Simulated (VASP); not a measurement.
Crystal: RbSb2P2.

```
Rb Sb P
1.0
     4.28057    0.00000    0.00000
     0.00000    4.28057    0.00000
     0.00000    0.00000    4.56194
Rb Sb P
1 2 2
Direct
  0.00000 0.00000 0.50000
  0.50000 0.00000 0.00000
  0.00000 0.50000 0.00000
  0.50000 0.50000 0.25887
  0.50000 0.50000 0.74113
```

The cell was built by a generator and needn't be a form met in nature.

* Program: VASP 6.6.1
* Task: relaxation of cell and atoms
* Functional: PBE
* Potentials or basis: VASP PAW PBE potentials, release 64 (Rb_sv, Sb, P)
* Cutoff: 600 eV
* k mesh: 4 × 4 × 4
* Occupations: gaussian, width 0.1 eV
* Spin: no spin polarisation

At the start: pressure 59.6 GPa; volume 16.72 Å³/atom.

Where does the relaxation end?

Over 10 steps the energy falls by 1271.6 meV/atom and the volume is 26.71 Å³/atom (+59.8 %); space group P4/mmm (No. 123, to 0.05 Å).

Step by step:
```tsv
step	energy change (eV)	largest force (eV/Å)	pressure (GPa)	volume (Å³)
1	0.0000	3.3827	59.61	83.59
2	-4.8391	0.6399	-7.16	183.67
3	-6.2713	0.8082	0.25	132.34
4	-6.2745	0.7694	-0.66	135.06
5	-6.2750	0.7869	-0.27	133.87
6	-6.3243	0.5693	-0.07	133.10
7	-6.3500	0.0104	0.39	132.19
8	-6.3553	0.0214	-0.06	133.46
9	-6.3560	0.0235	-0.30	134.17
10	-6.3581	0.0057	-0.09	133.55
```

Final structure:
```xyz
5
Lattice="4.9547 0.0000 0.0000 0.0000 4.9547 0.0000 0.0000 0.0000 5.4403" Properties=species:S:1:pos:R:3 pbc="T T T"
Rb    0.0000    0.0000    2.7202
Sb    2.4773    0.0000    0.0000
Sb    0.0000    2.4773    0.0000
P     2.4773    2.4773    1.6314
P     2.4773    2.4773    3.8090
```

Caveat: the k mesh is coarse (spacing up to 0.37 Å⁻¹), so the values aren't converged; the volume moved by over 15 % at a fixed basis, so the end points are rough.

The PBE cell relaxation behind this (5 atoms in its input) needed 2.7 min of wall time on one MPI rank of Intel Xeon Platinum 8488C (Sapphire Rapids). Command: `mpirun -np 1 vasp_std > vasp.out`. The host was shared, so the time is rough.
